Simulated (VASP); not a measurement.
Given:

```xyz
3
Lattice="0.0000 2.6985 2.6985 2.6985 0.0000 2.6985 2.6985 2.6985 0.0000" Properties=species:S:1:pos:R:3 pbc="T T T"
Si     1.3493     1.3493     1.3493
Si     4.0478     4.0478     4.0478
Ni     0.0000     0.0000     0.0000
```

Level of theory: PBEsol GGA, VASP's PBE PAW potentials (set 64) (plane waves; VASP). Numerical set-up: 480 eV cut-off, 14×14×14 Γ-centred mesh, first-order Methfessel-Paxton smearing of 0.10 eV, potentials Si Ni.

Stress in GPa, positive for a compressed cell; the cube axes lie along x, y and z, and the ions stay on their sites.

| strain | σxx | σyy | σzz |
|---|---|---|---|
| none | -0.34 | -0.34 | -0.34 |
| εzz = +0.5 % | -1.03 | -1.03 | -1.27 |
| εzz = -0.5 % | 0.37 | 0.37 | 0.60 |
| εzz = +1.0 % | -1.68 | -1.68 | -2.23 |
| εzz = -1.0 % | 1.10 | 1.10 | 1.59 |
| εzz = +1.5 % | -2.30 | -2.30 | -3.20 |
| εzz = +2.0 % | -2.93 | -2.93 | -4.19 |

Question: Fit C11 and C12 to these rows, and predict the stress for εzz = +2.5 %.

Answer: Least squares on Δσ_i = −C11 ε_i − C12 (ε_j + ε_k) over all components shown gives C11 = 191 GPa and C12 = 133 GPa, and so σxx, σyy, σzz = -3.65, -3.65, -5.12 GPa. The run gave -3.55, -3.55, -5.14 GPa; the difference holds the non-linear terms and numerical noise.

Left out are shears, moved atoms, failed runs and, from the fit, strains over 2.5 %.

The compound is NiSi2 in the fluorite structure. The run is not spin-polarised, so no magnetic state was tried.
